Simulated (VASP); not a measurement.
OSZICAR of a VASP run on RuO2 (space group P4_2/mnm):

File OSZICAR:
```
       N       E                     dE             d eps       ncg     rms          rms(c)
DAV:   1     0.504845228318E+03    0.50485E+03   -0.27370E+04  3156   0.145E+03
DAV:   2    -0.609639221257E+01   -0.51094E+03   -0.49663E+03  3557   0.453E+02
DAV:   3    -0.344167430467E+02   -0.28320E+02   -0.27969E+02  3496   0.110E+02
DAV:   4    -0.349025348997E+02   -0.48579E+00   -0.48167E+00  3652   0.140E+01
DAV:   5    -0.349121325987E+02   -0.95977E-02   -0.95968E-02  3644   0.179E+00    0.542E+01
DAV:   6    -0.301279382035E+02    0.47842E+01   -0.48406E+01  3170   0.540E+01    0.177E+01
DAV:   7    -0.297222659611E+02    0.40567E+00   -0.96907E+00  3212   0.302E+01    0.182E+01
DAV:   8    -0.301954247363E+02   -0.47316E+00   -0.21790E+00  3569   0.122E+01    0.255E+00
DAV:   9    -0.302581341143E+02   -0.62709E-01   -0.23028E-01  3387   0.292E+00    0.212E+00
DAV:  10    -0.304037633907E+02   -0.14563E+00   -0.36772E-01  3457   0.258E+00    0.134E+00
DAV:  11    -0.304844880546E+02   -0.80725E-01   -0.27914E-01  3240   0.268E+00    0.960E-01
DAV:  12    -0.305269782645E+02   -0.42490E-01   -0.18012E-01  3557   0.244E+00    0.561E-01
DAV:  13    -0.305312405786E+02   -0.42623E-02   -0.11659E-01  3360   0.191E+00    0.334E-01
DAV:  14    -0.305258975054E+02    0.53431E-02   -0.13251E-01  3332   0.241E+00    0.356E-01
DAV:  15    -0.305347368656E+02   -0.88394E-02   -0.21967E-02  3337   0.897E-01    0.133E-01
DAV:  16    -0.305354790236E+02   -0.74216E-03   -0.14203E-03  3651   0.240E-01    0.892E-02
DAV:  17    -0.305361485697E+02   -0.66955E-03   -0.30306E-03  3464   0.334E-01    0.330E-02
DAV:  18    -0.305361896763E+02   -0.41107E-04   -0.25936E-04  3656   0.923E-02    0.340E-02
DAV:  19    -0.305361905156E+02   -0.83927E-06   -0.61097E-06  3340   0.137E-02
   1 F= -.30536191E+02 E0= -.30535753E+02  d E =-.875298E-03
```

**Question.** Which electronic solver shows in the log?

**Answer.** It is blocked Davidson (ALGO = Normal, or the opening steps of other solvers). The INCAR had ALGO = Normal.

**Question.** Can the final energy be trusted as converged?

**Answer.** Self-consistency was reached. It stopped with EDIFF = 1E-6, NELM = 100 (PBE GGA + U (Dudarev), plane waves, VASP's PBE PAW potentials (set 64)).

The structure comes from a computed database's RuO2 entry; how it stands against other phases isn't given here. The cell was scaled from that entry's and not relaxed at this level. The run is one of a series of settings (LDAU = .TRUE., LDAUJ = 0 0, LDAUL = 2 -1, LDAUTYPE = 2, LDAUU = 7.0 0 against the base run), some of them coarse on purpose. The run is not spin-polarised. With so large a U on Ru, a magnetic state can lie lower, so the energy is converged only for the non-magnetic state.
